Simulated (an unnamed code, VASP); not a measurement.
# Cross-check of InP (InP(110)) between VASP and the unnamed code, part 2 of 3

Aim: how closely do two programs agree when they are given the same cell, functional and k mesh?  The structure shown is the end of the VASP relaxation below.

VASP 6.6.1 and the unnamed code.

So far: Starting point; VASP: relaxation, PBE.

### Step 3. The unnamed code: single point, PBE

Level of this step: the unnamed code beside VASP: Kohn-Sham DFT, plane waves, PBE (unnamed code).

The unnamed code runs on its default PAW (the set named soft_2) files.

The same cell, functional, mesh and smearing now go to the unnamed code, which takes its cutoff from its data sets.

Input file input.yaml:

```yaml
crystal:
  lattice:
    - [4.19936561, 0.0, 0.0]
    - [0.0, 5.9387998, 0.0]
    - [0.0, 0.0, 33.10156343]
  atoms:
    - { symbol: In, position: [0.0, 0.05508687, 0.25495477] }
    - { symbol: In, position: [0.5, 0.48305201, 0.30250403] }
    - { symbol: In, position: [0.0, 0.9888186, 0.37162405] }
    - { symbol: In, position: [0.5, 0.48822901, 0.43453574] }
    - { symbol: In, position: [0.0, 0.99192445, 0.5] }
    - { symbol: In, position: [0.5, 0.48822901, 0.56546426] }
    - { symbol: In, position: [0.0, 0.9888186, 0.62837595] }
    - { symbol: In, position: [0.5, 0.48305201, 0.69749597] }
    - { symbol: In, position: [0.0, 0.05508687, 0.74504523] }
    - { symbol: P, position: [0.0, 0.73675603, 0.30704296] }
    - { symbol: P, position: [0.5, 0.26843652, 0.23383356] }
    - { symbol: P, position: [0.0, 0.74148752, 0.4357351] }
    - { symbol: P, position: [0.5, 0.24447796, 0.36937443] }
    - { symbol: P, position: [0.0, 0.74148752, 0.5642649] }
    - { symbol: P, position: [0.5, 0.2453865, 0.5] }
    - { symbol: P, position: [0.0, 0.73675603, 0.69295704] }
    - { symbol: P, position: [0.5, 0.24447796, 0.63062557] }
    - { symbol: P, position: [0.5, 0.26843652, 0.76616644] }
hamiltonian:
  xc: pbe
  pseudopotentials: { kind: paw }
kpoints:
  mp_grid: { grid: [6, 4, 1] }
scf:
  occupations: { method: gaussian, width: 0.03 }
  n_extra_bands: 8
efield:
  axis: 3
  dipole_correction: true
  ramp_width: 0.04
output:
  forces: true
  eigenvalues: true
```

The run is started by

```console
> dft run input.yaml --threads 8 --pin off --max-ram 18432MiB --backend cpu --events-out ev --progress --plain --runs-dir out
```

Numbers of over 12 decimals in the logs are rounded to 6 here.

What it wrote:

```text
scf.n_extra_bands = 8 over 81 filled bands (N_el = 162.0): the run solves 89 bands
Engine: dft, aarch64-unknown-linux-gnu
Pseudopotentials: kind: paw
Pseudopotential: In, paw, valence charge 13, recommended cutoff 420 eV (normal), In.paw
Pseudopotential: P, paw, valence charge 5, recommended cutoff 420 eV (normal), P.paw
Functional definition: PBE
  parameter kappa = 0.804
  parameter beta = 0.066725
  exchange = pbe_x(kappa = kappa, mu = beta*pi^2/3)
  correlation = pbe_c(beta = beta)
Crystal: 18 atoms, lattice volume = 825.526 Å³
Basis set: ecut = 420 eV, 16023 PW (Γ), exchange–correlation on 60×80×450 points (8 copies of the dense FFT grid, shifted against one another)
Bands: 89, of which v1, the nominal top of the filled ones, is band 81 counted from 1 (80 counted from 0)
Symmetry: 2 space group operations
k-points: 12 of 24 (time reversal used)
Non-local potential: In, projectors of the file, l = 0: 2, l = 1: 2, l = 2: 2, l = 3: 2
Non-local potential: P, projectors of the file, l = 0: 2, l = 1: 2, l = 2: 2
PAW form: soft (Blöchl's): semilocal exchange-correlation on the pseudo side does not see the compensation charge
PAW one-centre angular grid: In, 590 points (default); XC on 64 Gauss nodes
PAW one-centre angular grid: P, 110 points (default); XC on 64 Gauss nodes
Initial density: superposition of atomic densities (neutral atoms: chi_scale 0, normalization atom), corrected by the library's trained network
Initial wavefunctions: pseudopotential atomic-orbital guess
Functional: x = pbe(κ = 0.804, μ = 0.219515), c = pbe(β = 0.066725)
SCF iter   1: F=—  HF=-57184.193713 eV  |F-HF|=—  |Δ(HF+E_count)|=         —  Δρ=1.61e-3  dr2=7.03e-2  ethr=1.77e-3  p=0.000 e·Å  D=5.15e-14 V/Å  ΔV_dip=-0.00 eV  dr2_dipole=9.18e-10  V_vac-E_F(+/−)=4.73/4.73 eV  ⟨swp⟩=8.6  Hψ=5293  notcnv=0
efield: sawtooth ramp at fractional position 0.9800 (placed from the atoms, in the widest stretch of the axis that holds none; the zero of the levels goes with the place), width 0.0400; the density the first Hamiltonian is built on has a dipole p = 0.000 e·Å; the dipole correction subtracts the counter field D = 5.15e-14 V/Å, which shifts the + side's vacuum level by -0.00 eV against the − side's; the planar-averaged density in the ramp window peaks in size at 1.2e-5 e/Å³
preconditioner: auto → Resta (q_TF=auto, 2.080 Å⁻¹)  ε∞=2.9  [insulator: Δε(μ)=0.718 eV  Ē_g=12.046 eV  σ=0.030 eV  W_gap=1.00  n_scr=132 (ndim 8)  ℏωp=16.4 eV  f_vac=0.402  D(μ)=0.00/eV (n_scr^D=0)  ε∞_Penn≈2.9  vacuum switching on, ρ_ref=1.1e-2 e/Å³]
SCF iter   2: F=—  HF=-57184.189658 eV  |F-HF|=—  |Δ(HF+E_count)|=   4.05e-3  Δρ=8.60e-4  dr2=4.41e-2  ethr=4.34e-5  p=0.000 e·Å  D=2.97e-6 V/Å  ΔV_dip=-0.00 eV  dr2_dipole=4.36e-9  V_vac-E_F(+/−)=4.87/4.87 eV  ⟨swp⟩=3.6  Hψ=2425  notcnv=0  defer=26
SCF iter   3: F=—  HF=-57184.186358 eV  |F-HF|=—  |Δ(HF+E_count)|=   3.30e-3  Δρ=5.01e-4  dr2=5.83e-3  ethr=2.72e-5  p=-0.000 e·Å  D=-1.93e-6 V/Å  ΔV_dip=0.00 eV  dr2_dipole=1.17e-9  V_vac-E_F(+/−)=4.73/4.73 eV  ⟨swp⟩=2.6  Hψ=1342  notcnv=0  defer=26
SCF iter   4: F=—  HF=-57184.186932 eV  |F-HF|=—  |Δ(HF+E_count)|=   5.74e-4  Δρ=2.22e-4  dr2=1.04e-3  ethr=3.60e-6  p=0.000 e·Å  D=2.93e-6 V/Å  ΔV_dip=-0.00 eV  dr2_dipole=2.32e-9  V_vac-E_F(+/−)=4.73/4.73 eV  ⟨swp⟩=2.1  Hψ=1265  notcnv=0  defer=26
SCF iter   5: F=—  HF=-57184.187168 eV  |F-HF|=—  |Δ(HF+E_count)|=   2.36e-4  Δρ=8.65e-5  dr2=1.90e-4  ethr=6.44e-7  p=-0.000 e·Å  D=-4.55e-6 V/Å  ΔV_dip=0.00 eV  dr2_dipole=8.44e-9  V_vac-E_F(+/−)=4.72/4.72 eV  ⟨swp⟩=2.0  Hψ=1350  notcnv=0  defer=26
SCF iter   6: F=—  HF=-57184.187234 eV  |F-HF|=—  |Δ(HF+E_count)|=   6.59e-5  Δρ=2.94e-5  dr2=1.06e-5  ethr=1.17e-7  p=0.000 e·Å  D=7.82e-6 V/Å  ΔV_dip=-0.00 eV  dr2_dipole=2.13e-8  V_vac-E_F(+/−)=4.72/4.72 eV  ⟨swp⟩=2.1  Hψ=1484  notcnv=0  defer=26
SCF iter   7: F=—  HF=-57184.187035 eV  |F-HF|=—  |Δ(HF+E_count)|=   1.99e-4  Δρ=9.64e-6  dr2=1.51e-6  ethr=6.54e-9  p=-0.000 e·Å  D=-2.38e-5 V/Å  ΔV_dip=0.00 eV  dr2_dipole=1.88e-7  V_vac-E_F(+/−)=4.72/4.72 eV  ⟨swp⟩=2.7  Hψ=2045  notcnv=0  defer=26
SCF iter   8: F=—  HF=-57184.187037 eV  |F-HF|=—  |Δ(HF+E_count)|=   1.79e-6  Δρ=3.55e-6  dr2=9.23e-7  ethr=9.33e-10  p=0.000 e·Å  D=5.40e-5 V/Å  ΔV_dip=-0.00 eV  dr2_dipole=9.42e-7  V_vac-E_F(+/−)=4.72/4.72 eV  ⟨swp⟩=2.1  Hψ=1545  notcnv=0  defer=26
SCF iter   9: F=—  HF=-57184.187037 eV  |F-HF|=—  |Δ(HF+E_count)|=   4.52e-8  Δρ=1.94e-6  dr2=1.07e-7  ethr=5.70e-10  p=-0.000 e·Å  D=-1.62e-5 V/Å  ΔV_dip=0.00 eV  dr2_dipole=8.59e-8  V_vac-E_F(+/−)=4.72/4.72 eV  ⟨swp⟩=2.0  Hψ=1267  notcnv=0  defer=26
SCF iter  10: F=-57184.187037 eV  HF=-57184.187037 eV  |F-HF|=6.89e-9  |Δ(HF+E_count)|=   3.70e-8  Δρ=7.78e-7  dr2=7.99e-9  ethr=6.17e-11  p=-0.000 e·Å  D=-1.67e-6 V/Å  ΔV_dip=0.00 eV  dr2_dipole=9.72e-10  V_vac-E_F(+/−)=4.72/4.72 eV  ⟨swp⟩=12.0  Hψ=4783  notcnv=0
SCF 1 converged in 10 iterations: F = -57184.187037 eV  dr2 = 7.99e-9
  greatest PAW one-centre occupation: 0.982 electrons in one spin orbital (limit 2), on the In atom at site 0 (counted from 0), in its partial waves of l = 2
SCF converged after 10 iterations
Free energy (F): -57184.187037 eV
Harris-Foulkes:  -57184.187037 eV  (|F-HF|=6.89e-9)
Internal energy: -57184.187037 eV  (E = F + TS)
E sigma→0 (E₀):  -57184.187037 eV
Fermi energy:    1.928158 eV
Dipole field:    D = 0.000019 V/Å  (p = 0.000087 e·Å, saw-weighted, corrected)
Work function:   Φ+ = 4.7218 eV   Φ− = 4.7224 eV
Levels:          The Fermi level and band energies are counted from a zero that moves with the ramp; work functions are not
--- Per-component energies (eV) ---
  E_band       = -1331.235757
  E_kinetic    = 2801.589339
  E_local      = -108697.889920  (includes V_loc(G=0)·N_el)
  E_nonlocal   = 3610.624733
  E_hartree    = 52593.442787
  E_xc         = -2480.751109
  E_vxc        = -1426.801872  (∫ρ·V_xc dr)
  E_paw        = -42523.205580  (= ΣΔE_a)
  E_vpaw       = -2805.646478  (= ΣTr[D̂ρ^β])
  E_aug_tail   = 0.000257  (compensation charges beyond the density's cutoff)
  E_efield     = 0.000000  (sawtooth field / dipole correction)
  E_vefield    = 0.000000  (∫n·V_field dr)
  E_ewald      = 37512.002457
  E_smearing   = -0.000000  (= −TS)
  E_closure    = 0.000000  (closes the sum)
  Σ components = -57184.187037   (vs F -57184.187037, Δ=0.00e0)
--- Forces (eV/Å), atoms counted from 1 ---
  atom   1  In     0.00000000     0.03624123     0.01242979
  atom   2  In     0.00000000     0.04588088     0.02950395
  atom   3  In     0.00000000     0.02749242     0.01440692
  atom   4  In     0.00000000     0.00826400     0.01459714
  atom   5  In     0.00000000    -0.01251073     0.00000999
  atom   6  In     0.00000000     0.00826537    -0.01457781
  atom   7  In     0.00000000     0.02749523    -0.01439177
  atom   8  In     0.00000000     0.04588518    -0.02949414
  atom   9  In     0.00000000     0.03624582    -0.01242746
  atom  10  P      0.00000000     0.02619120    -0.02161796
  atom  11  P      0.00000000    -0.07288794     0.16201589
  atom  12  P      0.00000000     0.00439162     0.00198620
  atom  13  P      0.00000000    -0.04504565     0.03273609
  atom  14  P      0.00000000     0.00439138    -0.00200896
  atom  15  P      0.00000000    -0.04855782    -0.00001223
  atom  16  P      0.00000000     0.02618902     0.02160502
  atom  17  P      0.00000000    -0.04504680    -0.03275611
  atom  18  P      0.00000000    -0.07288735    -0.16201901
  max |Σ_I F_I| component: 1.45e-5 eV/Å
--- Band table (eV; the first three rows and the last of 12) ---
  k-point 0: bands = [... 77 lower, 1.2873, 1.3562, 1.4638, 1.5479, 2.3084, 2.9406, 3.3180, 3.5014, ... 4 higher]
  k-point 1: bands = [... 77 lower, 1.1146, 1.1223, 1.1362, 1.1416, 3.1854, 3.1927, 3.3121, 3.3475, ... 4 higher]
  k-point 2: bands = [... 77 lower, 0.7105, 0.7378, 0.8307, 0.8439, 2.9866, 3.0757, 3.2305, 3.3513, ... 4 higher]
  k-point 11: bands = [... 77 lower, 0.4556, 0.5304, 0.8146, 0.8537, 2.7410, 3.1534, 3.1917, 4.0348, ... 4 higher]
```

It took 31 s on 8 threads of Arm Neoverse N1, shared host; peak memory 3 GiB.

The column dr2 measures how far the density is from self-consistency, as an energy; F and HF (Harris–Foulkes) agree once it is small.

### Step 4. Side by side

Known differences besides the PAW data sets themselves: the data sets hold 162 valence electrons in the unnamed code (default PAW (the set named soft_2) files) and 72 in VASP; the cutoff is 420 eV in the unnamed code and 320 eV in VASP (PREC = Normal, projectors in real space); VASP leaves aspherical gradient terms in its spheres out (LASPH is not set), the unnamed code keeps them. Total energies have different zeros and are not compared.

The two programs side by side:

```
              quantity  unnamed  VASP  difference
gap on the k mesh (eV)   0.760  0.796      -0.036
```

At this near-relaxed geometry the largest component of a force difference is 138 meV/Å.

### Step 5. Looking for the cause

The difference is large enough to ask for its cause, so further runs change the set-up of one program at a time, as the table lists.

```
                                       run  r.m.s. force difference (meV/Å)
                                  as above                               34
  unnamed's larger PAW set (cutoff 620 eV)                               34
norm-conserving potentials (cutoff 952 eV)                               32
```

Wall times of the further runs, in the table's order: the unnamed code 1.8 min and the unnamed code 2.5 min, on 8 threads of Arm Neoverse N1, shared host.

### Step 6. VASP: band structure, PBE

The same path points are solved in both programs, so levels can be compared one by one.

Input file INCAR:

```
SYSTEM = InP
PREC = Normal
ENCUT = 320
EDIFF = 1E-06
NELM = 120
ISMEAR = 0
SIGMA = 0.03
LREAL = Auto
ALGO = Fast
GGA = PE
NBANDS = 54
LORBIT = 11
LWAVE = .FALSE.
LCHARG = .TRUE.
KPAR = 2
IDIPOL = 3
LDIPOL = .TRUE.
DIPOL = 0.5 0.5 0.5
LVHAR = .TRUE.
LVACPOTAV = .TRUE.
NEDOS = 1500
```

Input file POSCAR:

```
InP
1.0
    4.1993656095      0.0000000000      0.0000000000
    0.0000000000      5.9387997982      0.0000000000
    0.0000000000      0.0000000000     33.1015634268
In P
9 9
Direct
    0.0000000000      0.0550868708      0.2549547677
    0.5000000000      0.4830520086      0.3025040253
    0.0000000000      0.9888186010      0.3716240484
    0.5000000000      0.4882290118      0.4345357362
    0.0000000000      0.9919244473      0.5000000000
    0.5000000000      0.4882290118      0.5654642638
    0.0000000000      0.9888186010      0.6283759516
    0.5000000000      0.4830520086      0.6974959747
    0.0000000000      0.0550868708      0.7450452323
    0.0000000000      0.7367560335      0.3070429572
    0.5000000000      0.2684365196      0.2338335587
    0.0000000000      0.7414875181      0.4357350993
    0.5000000000      0.2444779613      0.3693744262
    0.0000000000      0.7414875181      0.5642649007
    0.5000000000      0.2453865032      0.5000000000
    0.0000000000      0.7367560335      0.6929570428
    0.5000000000      0.2444779613      0.6306255738
    0.5000000000      0.2684365196      0.7661664413
```

Input file KPOINTS:

```
Automatic mesh
0
Gamma
6 4 1
0 0 0
```

Input file KPOINTS_OPT:

```
Line mode
14
Line-mode
Reciprocal
  0.00000000   0.00000000   0.00000000 GAMMA
  0.50000000   0.00000000   0.00000000 X

  0.50000000   0.00000000   0.00000000 X
  0.50000000   0.50000000   0.00000000 S

  0.50000000   0.50000000   0.00000000 S
  0.00000000   0.50000000   0.00000000 Y

  0.00000000   0.50000000   0.00000000 Y
  0.00000000   0.00000000   0.00000000 GAMMA

  0.00000000   0.00000000   0.00000000 GAMMA
  0.50000000   0.50000000   0.00000000 S
```

Potentials, in the order of the species: In and P (PBE family, release 64).

The run is started by

```console
> mpirun -np 4 vasp_std
```

What it wrote:

```text
[banner, memory and clock lines left out]
running    4 mpi-ranks, on    1 nodes
[...]
LDA part: xc-table for (Slater+PW92), standard interpolation
 POSCAR, INCAR and KPOINTS ok, starting setup
[...]
entering main loop
       N       E                     dE             d eps       ncg     rms          rms(c)
DAV:   1     0.302966192318E+03    0.30297E+03   -0.17900E+04  1296   0.675E+02
DAV:   2    -0.368667996924E+02   -0.33983E+03   -0.32786E+03  1712   0.147E+02
DAV:   3    -0.756011761851E+02   -0.38734E+02   -0.38270E+02  1584   0.512E+01
DAV:   4    -0.773359901035E+02   -0.17348E+01   -0.17282E+01  1816   0.125E+01
[...]
RMM:  26    -0.732635502486E+02   -0.75906E-05   -0.46297E-07  1017   0.152E-03    0.741E-04
RMM:  27    -0.732635550719E+02   -0.48233E-05   -0.48181E-07  1017   0.143E-03    0.319E-03
RMM:  28    -0.732635559687E+02   -0.89685E-06   -0.49116E-08   514   0.691E-04
|                                                                             |
[...]
|     workfunction values.                                                    |
|                                                                             |

   1 F= -.73263556E+02 E0= -.73263556E+02  d E =-.717534E-11
 Start KPOINTS_OPT (optional k-point list driver)
k-point batch [1-12\70]
       N       E                     dE             ncg
DAV:   1     0.510750506941E+03   -0.61474E+04     1296
DAV:   2    -0.344322591027E+04   -0.39540E+04     1724
DAV:   3    -0.388575590050E+04   -0.44253E+03     1570
DAV:   4    -0.390498159147E+04   -0.19226E+02     1784
[...]
DAV:   8    -0.390558614252E+04   -0.61315E-04     1792
DAV:   9    -0.390558614546E+04   -0.29436E-05     1400
DAV:  10    -0.390558614564E+04   -0.17646E-06     1080
[...]
k-point batch [61-70\70]
       N       E                     dE             ncg
DAV:   1     0.514371469894E+03   -0.11241E+05     1080
DAV:   2    -0.271232397578E+04   -0.32267E+04     1460
DAV:   3    -0.305794188331E+04   -0.34562E+03     1296
DAV:   4    -0.307233848294E+04   -0.14397E+02     1520
[...]
DAV:   8    -0.307279653015E+04   -0.69759E-04     1496
DAV:   9    -0.307279653271E+04   -0.25679E-05     1176
DAV:  10    -0.307279653289E+04   -0.17456E-06     1024
```

Parts of OUTCAR (step 6):

```text
  Total        1.9928953      1.5185424     -0.4759580      0.0000000      0.0000000      0.0000000
  in kB        3.8678016      2.9471797     -0.9237370      0.0000000      0.0000000      0.0000000
  external PRESSURE =       1.9637481 kB  Pullay stress =       0.0000000 kB

 POSITION                                       TOTAL-FORCE (eV/Angst)
 -----------------------------------------------------------------------------------
      0.00000      0.32715      8.43940        -0.000000      0.004582     -0.008166
      2.09968      2.86875     10.01336        -0.000000      0.009076      0.011604
      0.00000      5.87240     12.30134        -0.000000      0.018286      0.017128
      2.09968      2.89949     14.38381        -0.000000     -0.006767      0.016179
      0.00000      5.89084     16.55078        -0.000000     -0.007903      0.000000
      2.09968      2.89949     18.71775        -0.000000     -0.006767     -0.016179
      0.00000      5.87240     20.80023        -0.000000      0.018286     -0.017128
      2.09968      2.86875     23.08821        -0.000000      0.009076     -0.011604
      0.00000      0.32715     24.66216        -0.000000      0.004582      0.008166
      0.00000      4.37545     10.16360        -0.000000     -0.004949     -0.003846
      2.09968      1.59419      7.74026         0.000000     -0.007330      0.023632
      0.00000      4.40355     14.42351        -0.000000      0.007758      0.007185
      2.09968      1.45191     12.22687        -0.000000     -0.008884      0.003288
      0.00000      4.40355     18.67805        -0.000000      0.007758     -0.007185
[...]
-----------------------------------------------------------------------------------
    total drift:                               -0.000000      0.034100      0.000002

  FREE ENERGIE OF THE ION-ELECTRON SYSTEM (eV)
  ---------------------------------------------------
  free  energy   TOTEN  =       -73.2635559687 eV

  energy  without entropy=      -73.2635559687  energy(sigma->0) =      -73.26355597

[... 2 parts as in an earlier step ...]

[... 1 further part left out ...]
[key lines of the parts left out:]
E-fermi :  -0.0465
```

(Part 2 of 3 ends here.)

[Lines on the potential files, build, host, timing and source positions are cut from VASP's logs without a mark.]

[Logs are printed without paths, hosts, clocks, repeated set-up lines and the standing remarks that a program may print on its own settings, such as how far it seeks lower states.]

[Hosts, paths, dates, database ids (printed as entryN), source tags and the programs' standing remarks are cut or masked in the printed files.]
